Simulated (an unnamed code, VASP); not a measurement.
# Cross-check of SnF2 (1T-SnF2 monolayer) between VASP and the unnamed code

One calculation is typed for both programs; each brings its own data sets. How far apart do they land? The structure shown is the start of the unnamed-code relaxation below; VASP solves that cell, so the two are compared at the walk's first step.

Main program and level: unnamed code; plane waves, with VASP 6.6.1 beside it; RPBE with D3(BJ).

**1. Set-up**

The cell holds 3 atoms: 2 F and 1 Sn. Its edges and angles: a = 2.659 Å, b = 2.659 Å, c = 28.350 Å, α = 90.0°, β = 90.0°, γ = 120.0°. Vacuum lies along c. The height across the vacuum is the one that the program set for its solve, not the one typed.

**2. The unnamed code: relaxation, RPBE with D3(BJ)**

The unnamed code runs on its default PAW (the set named soft_2) files.

The two programs are compared at the cell with which this relaxation starts, whose forces are those of its first step.

Contents of input.yaml:

```yaml
crystal:
  lattice:
    - [2.658653, 0.0, 0.0]
    - [-1.3293265, 2.3024610378, 0.0]
    - [0.0, 0.0, 20.2749637288]
  atoms:
    - { symbol: F, position: [0.6666666667, 0.3333333333, 0.4438972183] }
    - { symbol: Sn, position: [0.0, 0.0, 0.5] }
    - { symbol: F, position: [0.3333333333, 0.6666666667, 0.5561027817] }
  periodic: [true, true, false]
kpoints:
  mp_grid: { grid: [12, 12, 1] }
hamiltonian:
  xc: rpbe
  dispersion: d3bj
scf:
  occupations: { method: fermi_dirac, width: 0.05 }
  convergence: { dr2_threshold: 1.0e-09 }
relax:
  f_tol: 0.004
  max_steps: 90
  cell: {}
output:
  write_potential: true
  write_density: true
  volumetric_format: npy
```

The run is started by

```sh
> dft run input.yaml --threads 2 --pin off --max-ram 3072MiB --backend cpu --events-out ev --progress --plain --runs-dir out
```

Numbers of over 12 decimals in the logs are rounded to 6 here.

The program printed:

```text
Warning: crystal.periodic: the lattice vector that does not repeat stood 0.000° off the slab's normal, 20.275 Å along it as the deck builds it. The run solves the slab on a vector along the normal, 28.350 Å long, with every atom where it was (on the deck's vector they left 18.00 Å outside them, and the widest stretch free of ions among them is 1.14 Å). A fractional position that the run reports is one of the run's ce [...]
Warning: relax.cell: scf.convergence.dr2_threshold = 1e-9 eV is looser than the 1.99104382658e-10 eV advised for a relaxation that steers and ends on the stress (1e-10 eV for each atom of the cell: 3, times the square of relax.cell.stress_2d_tol = 0.05 N/m over 12.3 Å (the atoms' height at the walk's start and 5 Å past either face), 4.073e-2 GPa, over a crystal's default 0.05). What an SCF threshold leaves in a stress goes as its square root, and in the free energy as the threshold itself, and one threshold admits the most on a small cell: [figures from the program's tests cut] Set scf.convergence.dr2_threshold to 1.99104382658e-10 eV or tighter. [rest of the remark cut]
crystal.periodic: the lattice vector that does not repeat stood 0.000° off the slab's normal, 20.275 Å along it as the deck builds it. The run solves the slab on a vector along the normal, 28.350 Å long, with every atom where it was (on the deck's vector they left 18.00 Å outside them, and the widest stretch free of ions among them is 1.14 Å). A fractional position that the run reports is one of the run's cell, which [...]
Engine: dft, aarch64-unknown-linux-gnu
Pseudopotentials: kind: paw
Pseudopotential: F, paw, valence charge 7, recommended cutoff 420 eV (normal), F.paw
Pseudopotential: Sn, paw, valence charge 14, recommended cutoff 420 eV (normal), Sn.paw
Functional definition: RPBE
  parameter kappa = 0.804
  parameter beta = 0.066725
  exchange = rpbe_x(kappa = kappa, mu = beta*pi^2/3)
  correlation = pbe_c(beta = beta)
Crystal: 3 atoms, lattice volume = 173.543 Å³
Basis set: ecut = 420 eV, 3461 PW (Γ), exchange–correlation on 36×36×384 points (8 copies of the dense FFT grid, shifted against one another)
Bands: 18, of which v1, the nominal top of the filled ones, is band 14 counted from 1 (13 counted from 0)
Symmetry: 12 space group operations
Space group: P-3m1 (ITA 164), of the structure as read, at distance tolerance 5.6e-5 Å
k-points: 19 of 144
Non-local potential: F, projectors of the file, l = 0: 2, l = 1: 2, l = 2: 1
[...]
preconditioner: auto → none  [insulator: Δε(μ)=2.434 eV  Ē_g=18.051 eV  σ=0.050 eV  W_gap=1.00  n_scr=16 (ndim 8)  ℏωp=10.6 eV  f_vac=0.825  D(μ)=0.00/eV (n_scr^D=0)  ε∞_Penn≈1.3]
SCF iter   2: F=—  HF=-7655.575070 eV  |F-HF|=—  |Δ(HF+E_count)|=   2.71e-3  Δρ=6.50e-4  dr2=7.97e-4  ethr=2.99e-5  ⟨swp⟩=2.2  Hψ=535  notcnv=0
SCF iter   3: F=—  HF=-7655.575051 eV  |F-HF|=—  |Δ(HF+E_count)|=   1.90e-5  Δρ=4.03e-4  dr2=3.94e-4  ethr=2.85e-6  ⟨swp⟩=2.9  Hψ=703  notcnv=0
SCF iter   4: F=—  HF=-7655.574981 eV  |F-HF|=—  |Δ(HF+E_count)|=   6.98e-5  Δρ=1.18e-4  dr2=1.89e-5  ethr=1.41e-6  ⟨swp⟩=2.2  Hψ=483  notcnv=0
SCF iter   5: F=—  HF=-7655.575055 eV  |F-HF|=—  |Δ(HF+E_count)|=   7.31e-5  Δρ=1.23e-5  dr2=3.44e-7  ethr=6.73e-8  ⟨swp⟩=3.1  Hψ=666  notcnv=0
SCF iter   6: F=—  HF=-7655.575111 eV  |F-HF|=—  |Δ(HF+E_count)|=   5.68e-5  Δρ=3.06e-6  dr2=1.17e-8  ethr=1.23e-9  ⟨swp⟩=3.4  Hψ=738  notcnv=0
SCF iter   7: F=—  HF=-7655.575111 eV  |F-HF|=—  |Δ(HF+E_count)|=   2.63e-8  Δρ=8.73e-7  dr2=1.93e-9  ethr=3.57e-12  ⟨swp⟩=11.4  Hψ=2623  notcnv=0
SCF iter   8: F=-7655.575111 eV  HF=-7655.575111 eV  |F-HF|=9.82e-11  |Δ(HF+E_count)|=  5.56e-10  Δρ=2.02e-7  dr2=8.19e-11  ethr=3.57e-12  ⟨swp⟩=8.4  Hψ=2028  notcnv=0
SCF 21 converged in 8 iterations: F = -7655.575111 eV  dr2 = 8.19e-11
relax step  21: F+E_penalty+E_count = -7655.57511136 eV  Δ(F+E_penalty+E_count) = +1.378e-3 eV  max|allowed force component| = 4.207e-4 eV/Å  Δτ_max = 0.0414 Å  P = -0.049 N/m  Ω = 346.692 Å³  energy of the carried Pulay correction = -9.159e-3 eV  fix = [c, alpha, beta]  reactions: c -0.000 N/m  (8 SCF iters, accepted)
Basis set: ecut = 420 eV, 6803 PW (Γ), exchange–correlation on 54×54×384 points (8 copies of the dense FFT grid, shifted against one another)
iter 1 solved again at ethr=1.99e-7 eV; its pass at ethr=3.10e-3 eV (dr2=5.57e-5 eV) is discarded
SCF iter   1: F=—  HF=-7655.584846 eV  |F-HF|=—  |Δ(HF+E_count)|=         —  Δρ=2.31e-4  dr2=2.70e-5  ethr=1.99e-7  ⟨swp⟩=4.7  Hψ=3649  notcnv=0
preconditioner: auto → none  [insulator: Δε(μ)=2.409 eV  Ē_g=18.021 eV  σ=0.050 eV  W_gap=1.00  n_scr=16 (ndim 8)  ℏωp=10.6 eV  f_vac=0.825  D(μ)=0.00/eV (n_scr^D=0)  ε∞_Penn≈1.3]
SCF iter   2: F=—  HF=-7655.585372 eV  |F-HF|=—  |Δ(HF+E_count)|=   5.26e-4  Δρ=1.02e-4  dr2=1.26e-5  ethr=9.65e-8  ⟨swp⟩=2.2  Hψ=630  notcnv=0
SCF iter   3: F=—  HF=-7655.585521 eV  |F-HF|=—  |Δ(HF+E_count)|=   1.49e-4  Δρ=6.36e-5  dr2=3.53e-6  ethr=4.49e-8  ⟨swp⟩=3.1  Hψ=580  notcnv=0
SCF iter   4: F=—  HF=-7655.585598 eV  |F-HF|=—  |Δ(HF+E_count)|=   7.72e-5  Δρ=5.63e-6  dr2=3.08e-8  ethr=1.26e-8  ⟨swp⟩=2.5  Hψ=651  notcnv=0
SCF iter   5: F=—  HF=-7655.585660 eV  |F-HF|=—  |Δ(HF+E_count)|=   6.15e-5  Δρ=6.59e-7  dr2=1.53e-9  ethr=1.10e-10  ⟨swp⟩=3.2  Hψ=758  notcnv=0
SCF iter   6: F=-7655.585660 eV  HF=-7655.585660 eV  |F-HF|=5.63e-10  |Δ(HF+E_count)|=   3.16e-8  Δρ=3.04e-7  dr2=1.09e-10  ethr=3.57e-12  ⟨swp⟩=16.1  Hψ=2821  notcnv=0
SCF 22 converged in 6 iterations: F = -7655.585660 eV  dr2 = 1.09e-10
relax step  22: F+E_penalty+E_count = -7655.58565986 eV  Δ(F+E_penalty+E_count) = -1.055e-2 eV  max|allowed force component| = 1.544e-3 eV/Å  Δτ_max = 0.0000 Å  P = +0.031 N/m  Ω = 346.692 Å³  fix = [c, alpha, beta]  reactions: c +0.000 N/m  stress off target by 3.09e-2 N/m on what of the cell is left free  SCF on the basis re-selected at this cell (its energy is not comparable with the rows above)  (6 SCF iters)
basis re-selected at this cell: Δ(F+E_penalty+E_count) = -1.055e-2 eV, ΔP = +0.080 N/m vs the last step (what re-selecting the basis moved, of the pressure what is left beyond the Pulay correction that the steps carried, after the strain that the cell walked since its last selection, with what the two solves' SCF thresholds leave and, on support functions, any second-order correction that the steps lacked; it is no measure of the basis error at this ecutwfc). The dense FFT grid was sized anew with the basis: this SCF ran on 27×27×192 points, the steps before it on 25×25×192, so part of this shift can come from that change (see relax.cell in the input reference). [rest of the remark cut]
WARN: The output density's exchange-correlation potential varies sharply where the density is thin. Do not read a vacuum level from v_tot or v_xc, or from such a field of the output density. On a cell that repeats whose density bears no net charge and no dipole along the vacuum's axis use v_es (v_loc + v_h of the components); under efield.dipole_correction with no amplitude use v_es + v_field, which holds any externa [...]
SCF converged after 6 iterations
Free energy (F): -7655.585660 eV
Harris-Foulkes:  -7655.585660 eV  (|F-HF|=5.63e-10)
Internal energy: -7655.585660 eV  (E = F + TS)
E sigma→0 (E₀):  -7655.585660 eV
Fermi energy:    -4.913711 eV
--- Per-component energies (eV) ---
  E_band       = -519.839119
  E_kinetic    = 597.367375
  E_local      = -37247.003014  (includes V_loc(G=0)·N_el)
  E_nonlocal   = 110.446890
  E_hartree    = 18397.980176
  E_xc         = -545.680287
  E_vxc        = -301.627983  (∫ρ·V_xc dr)
  E_paw        = -4541.469787  (= ΣΔE_a)
  E_vpaw       = -474.986481  (= ΣTr[D̂ρ^β])
  E_aug_tail   = 0.004125  (compensation charges beyond the density's cutoff)
  E_ewald      = 15573.967023
  E_disp       = -1.178820  (pairwise vdW)
  E_core_change = -0.019341  (= ΣΔE_core)
  E_smearing   = -0.000000  (= −TS)
  E_closure    = 0.000000  (closes the sum)
  Σ components = -7655.585660   (vs F -7655.585660, Δ=0.00e0)
--- Forces (eV/Å), atoms counted from 1 ---
  atom   1  F      0.00000000    -0.00000000     0.00154396
  atom   2  Sn     0.00000000    -0.00000000     0.00000000
  atom   3  F      0.00000000     0.00000000    -0.00154396
  max |Σ_I F_I| component: 2.59e-31 eV/Å
--- 2D stress c σ (N/m, compression-positive) ---
        0.030927      -0.000000      -0.000000
        0.000000       0.030927      -0.000000
       -0.000000      -0.000000       0.000000
  P = ½ c Tr σ = 0.0309 N/m
--- Band table (eV; the first three rows and the last of 19) ---
  k-point 0: bands = [... 10 lower, -9.7996, -9.7996, -9.3592, -8.1328, -3.7453, -0.4722 (-0.4736°), -0.1362, 0.4669]
  k-point 1: bands = [... 10 lower, -9.7673, -9.7174, -9.3385, -7.9917, -3.6127, -0.4429 (-0.4437°), -0.0400, 0.2803]
  k-point 2: bands = [... 10 lower, -9.7753, -9.6462, -9.3124, -7.6406, -3.2566, -0.6800 (-0.6800°), 0.1093, 0.2461]
  k-point 18: bands = [... 10 lower, -10.2254, -9.3570, -9.3570, -6.1542, -1.2222, -1.2222, -1.2009, 3.2218]
  ° read free of the cell's end (the report's vacuum.weakly_bound_levels)
--- Relaxed structure (18 steps of the walk, 18 accepted, 4 SCFs on fresh bases) ---
  F+E_penalty+E_count = -7655.58565986 eV   max|allowed force component| = 1.544e-3 eV/Å   (the final SCF, on the basis selected at the relaxed cell)
  cell:  # Å, volume = 346.6919 Å³
    - [3.757773, 0, 0]
    - [-1.878887, 3.254327, 0]
    - [0, 0, 28.349927]
  atoms:
    - { symbol: F, position: [0.666667, 0.333333, 0.319103] }
    - { symbol: Sn, position: [0, 0, 0.357584] }
    - { symbol: F, position: [0.333333, 0.666667, 0.396065] }
```

Run time: 4.2 min. Hardware: 2 threads of Arm Neoverse N1, shared host.

**3. VASP: single point, RPBE with D3(BJ), start cell**

The same cell, functional, mesh and smearing now go to VASP, with its own data sets.

Lines of VASP's logs that name or quote its potential files are left out.

Contents of INCAR:

```
SYSTEM = SnF2
PREC = Accurate
ENCUT = 520
EDIFF = 1E-06
NELM = 120
ISMEAR = -1
SIGMA = 0.05
LREAL = .FALSE.
ALGO = Normal
GGA = RP
IVDW = 12
NBANDS = 20
LORBIT = 11
LWAVE = .FALSE.
LCHARG = .FALSE.
ISIF = 2
LDIPOL = .TRUE.
IDIPOL = 3
DIPOL = 0.5 0.5 0.358
LVHAR = .TRUE.
LASPH = .TRUE.
GGA_COMPAT = .FALSE.
EFERMI = MIDGAP
NELMDL = -8
```

Contents of POSCAR:

```
SnF2
1.0
    2.6586530000      0.0000000000      0.0000000000
   -1.3293260000      2.3024610000      0.0000000000
    0.0000000000      0.0000000000     28.3499270000
F Sn
2 1
Direct
    0.6666666667      0.3333333333      0.3174611349
    0.3333333333      0.6666666667      0.3977069853
    0.0000000000      0.0000000000      0.3575840601
```

Contents of KPOINTS:

```
Automatic mesh
0
Gamma
12 12 1
0 0 0
```

PAW data sets: F and Sn_d (PBE family, release 64).

The run is started by

```sh
> mpirun -np 1 vasp_std
```

The program printed:

```text
[banner, memory and clock lines left out]
running    1 mpi-ranks, on    1 nodes
 distrk:  each k-point on    1 cores,    1 groups
 distr:  one band on    1 cores,    1 groups

 POSCAR found type information on POSCAR F Sn
 POSCAR found :  2 types and       3 ions
|                                                                             |
|               ----> ADVICE to this user running VASP <----                  |
|                                                                             |
|     You enforced a specific xc type in the INCAR file but a different       |
|     [... a line on the potential file left out ...]
|     I HOPE YOU KNOW WHAT YOU ARE DOING!                                     |
|                                                                             |

 LDA part: xc-table for (Slater+PW92), standard interpolation
 POSCAR, INCAR and KPOINTS ok, starting setup
 FFT: planning ... GRIDC
 FFT: planning ... GRID_SOFT
 FFT: planning ... GRID
 WAVECAR not read
 entering main loop
       N       E                     dE             d eps       ncg     rms          rms(c)
DAV:   1     0.333008147130E+03    0.33301E+03   -0.13809E+04   816   0.130E+03
DAV:   2     0.356523180036E+02   -0.29736E+03   -0.28544E+03   996   0.356E+02
DAV:   3    -0.113759794105E+01   -0.36790E+02   -0.35883E+02   952   0.150E+02
DAV:   4    -0.210870975303E+01   -0.97111E+00   -0.96946E+00  1000   0.276E+01
DAV:   5    -0.213460852418E+01   -0.25899E-01   -0.25896E-01   948   0.436E+00
DAV:   6    -0.213569558098E+01   -0.10871E-02   -0.10870E-02  1028   0.859E-01
DAV:   7    -0.213576266388E+01   -0.67083E-04   -0.67083E-04  1068   0.186E-01
DAV:   8    -0.213576340266E+01   -0.73878E-06   -0.73880E-06  1004   0.153E-02    0.115E+01
DAV:   9    -0.389901551703E+00    0.17459E+01   -0.63024E+00  1160   0.325E+01    0.569E+00
DAV:  10    -0.339429842579E+00    0.50472E-01   -0.49550E-01   904   0.579E+00    0.231E+00
DAV:  11    -0.326170565449E+00    0.13259E-01   -0.57237E-02  1076   0.371E+00    0.557E-01
DAV:  12    -0.325666169905E+00    0.50440E-03   -0.10045E-02  1104   0.149E+00    0.886E-02
DAV:  13    -0.325489140295E+00    0.17703E-03   -0.93031E-04  1068   0.450E-01    0.422E-02
DAV:  14    -0.325468604368E+00    0.20536E-04   -0.25403E-04   948   0.138E-01    0.155E-02
DAV:  15    -0.325452465526E+00    0.16139E-04   -0.37803E-05   972   0.596E-02    0.884E-03
DAV:  16    -0.325436438352E+00    0.16027E-04   -0.12037E-05   880   0.235E-02    0.310E-03
DAV:  17    -0.325443779465E+00   -0.73411E-05   -0.25496E-06   684   0.871E-03    0.263E-03
DAV:  18    -0.325458302366E+00   -0.14523E-04   -0.41695E-06   636   0.721E-03    0.760E-04
DAV:  19    -0.325463305288E+00   -0.50029E-05   -0.30034E-06   688   0.331E-03    0.495E-04
DAV:  20    -0.325464903393E+00   -0.15981E-05   -0.15634E-06   720   0.218E-03    0.267E-04
DAV:  21    -0.325465822002E+00   -0.91861E-06   -0.19393E-07   740   0.144E-03
   1 F= -.34314035E+01 E0= -.34275527E+01  d E =-.770156E-02
```

Parts of OUTCAR (step 3):

```text
ion  position               nearest neighbor table
   1  0.667  0.333  0.317-   3 1.91   3 1.91   3 1.91
   2  0.333  0.667  0.398-   3 1.91   3 1.91   3 1.91
   3  0.000  0.000  0.358-   2 1.91   1 1.91   2 1.91   1 1.91   2 1.91   1 1.91

  LATTYP: Found a hexagonal cell.
 ALAT       =     2.6586530000
 C/A-ratio  =    10.6632670755

 Subroutine GETGRP returns: Found 12 space group operations
 (whereof  6 operations were pure point group operations)

The static configuration has the point symmetry C_3v.
 The point group associated with its full space group is D_3d.

 Found     19 irreducible k-points:

   k-points           NKPTS =     19   k-points in BZ     NKDIM =     19   number of bands    NBANDS=     20

   dimension x,y,z NGX =    20 NGY =   20 NGZ =  216
   dimension x,y,z NGXF=    40 NGYF=   40 NGZF=  432

   ENCUT  =  520.0 eV  38.22 Ry    6.18 a.u.   4.94  4.94 52.71*2*pi/ulx,y,z

   NELECT =      28.0000    total number of electrons

 k-points in reciprocal lattice and weights: Automatic mesh
   0.00000000  0.00000000  0.00000000       0.007
   0.08333333  0.00000000  0.00000000       0.042
   0.16666667  0.00000000  0.00000000       0.042
   0.25000000  0.00000000  0.00000000       0.042
   0.33333333  0.00000000  0.00000000       0.042
   0.41666667 -0.00000000  0.00000000       0.042
   0.50000000  0.00000000  0.00000000       0.021
   0.08333333  0.08333333  0.00000000       0.042
   0.16666667  0.08333333  0.00000000       0.083
[...]
0.33333333  0.25000000  0.00000000       0.083
   0.33333333  0.33333333  0.00000000       0.014

 dipolmoment           0.000000      0.000000      0.000006 electrons x Angstroem

 average (electrostatic) potential at core
       1 -84.8672       2 -84.8672       3-109.7304

 E-fermi :   1.4203

 k-point     1 :       0.0000    0.0000    0.0000
  band No.  band energies     occupation
    ...
     11      -9.7782      2.00000
     12      -8.7171      2.00000
     13      -8.7171      2.00000
     14      -3.6585      2.00000
     15       0.5363      2.00000
     16       1.8582      0.00031
     17       1.9800      0.00003
     18       2.7359      0.00000
     19       2.9442      0.00000
     20       3.3767      0.00000

 k-point     2 :       0.0833    0.0000    0.0000
  band No.  band energies     occupation
    ...
     11      -9.8208      2.00000
     12      -9.0467      2.00000
     13      -8.7656      2.00000
     14      -3.3140      2.00000
     15       0.9369      1.99987
     16       2.0392      0.00001
     17       2.2095      0.00000
     18       2.9286      0.00000
     19       3.1445      0.00000
     20       3.5636      0.00000

 k-point     3 :       0.1667    0.0000    0.0000
  band No.  band energies     occupation
    ...
     10     -10.1560      2.00000
     11      -9.9701      2.00000
     12      -9.7549      2.00000
     13      -8.8666      2.00000
     14      -2.4988      2.00000
     15       1.8943      0.00015
     16       2.5783      0.00000
     17       2.9283      0.00000
     18       3.5063      0.00000
     19       3.7479      0.00000
    ...

 Edisp (eV)   -3.10594

  Total      35.05895    35.05895    37.03786     0.00001     0.00000    -0.00000
  in kB     323.67090   323.67089   341.94050     0.00007     0.00000    -0.00000
  external pressure =      329.76 kB  Pullay stress =        0.00 kB

  energy-cutoff  :      520.00
  volume of cell :      173.54
      direct lattice vectors                 reciprocal lattice vectors
     2.658653000  0.000000000  0.000000000     0.376130319  0.217158863  0.000000000
    -1.329326000  2.302461000  0.000000000     0.000000000  0.434317889  0.000000000
     0.000000000  0.000000000 28.349927000     0.000000000  0.000000000  0.035273459

 POSITION                                       TOTAL-FORCE (eV/Angst)
 -----------------------------------------------------------------------------------
      1.32933      0.76749      9.00000        -0.000000      0.000000    -16.338725
      0.00000      1.53497     11.27496         0.000000      0.000000     16.338725
      0.00000      0.00000     10.13748         0.000000     -0.000000     -0.000000
 -----------------------------------------------------------------------------------
    total drift:                               -0.000000     -0.000000      0.000121

  FREE ENERGIE OF THE ION-ELECTRON SYSTEM (eV)
  ---------------------------------------------------
  free  energy   TOTEN  =        -3.4314034610 eV

  energy  without entropy=       -3.4237019019  energy(sigma->0) =       -3.42755268

 vacuum level on the upper side and lower side of the slab         2.743         2.743

 total charge
# of ion       s       p       d       tot
------------------------------------------
    1        1.813   4.499   0.000   6.312
    2        1.813   4.499   0.000   6.312
    3        1.212   1.548  10.610  13.370
--------------------------------------------------
tot          4.838  10.546  10.610  25.994

[... 3 further parts left out ...]
```

**4. Differences**

Known differences besides the potentials themselves: the unnamed code cuts the interaction across the vacuum, VASP repeats the sheet with a dipole correction (LDIPOL); the cutoff is 420 eV in the unnamed code and 520 eV in VASP; the unnamed code makes its cores anew for this functional, VASP keeps those of its PBE data sets. Total energies have different zeros and are not compared.

Forces (eV/Å; atoms numbered as in POSCAR):

| atom | unnamed code x, y, z | VASP x, y, z |
| --- | --- | --- |
| F1 | 0.000, 0.000, -16.020 | 0.000, 0.000, -16.339 |
| F2 | 0.000, 0.000, 16.020 | 0.000, 0.000, 16.339 |
| Sn3 | 0.000, 0.000, 0.000 | 0.000, 0.000, 0.000 |

The forces differ by 150 meV/Å r.m.s., which is 2.0 % of the r.m.s. force of 7.702 eV/Å (both taken over all components). Where the cell holds vacuum, a pressure given here is an average over it and none of the material.

**5. Outcome**

```yaml
r_m_s_force_difference_single_point_rpbe_with_d3_bj_start_cell: 2.0 % of the r.m.s. force
```

In words: The r.m.s. force difference is 2.0 % of the r.m.s. force (single point, RPBE with D3(BJ), start cell), within the 3 % picked in this series as the mark of a large difference. How closely two codes agree says nothing of how well the functional describes the real material.

[Lines on the potential files, build, host, timing and source positions are cut from VASP's logs without a mark.]

[Logs are printed without paths, hosts, clocks, repeated set-up lines and the standing remarks that a program may print on its own settings, such as how far it seeks lower states.]

[Hosts, paths, dates, database ids (printed as entryN), source tags and the programs' standing remarks are cut or masked in the printed files.]

[VASP runs that did not converge can be left out without a line of their own.]
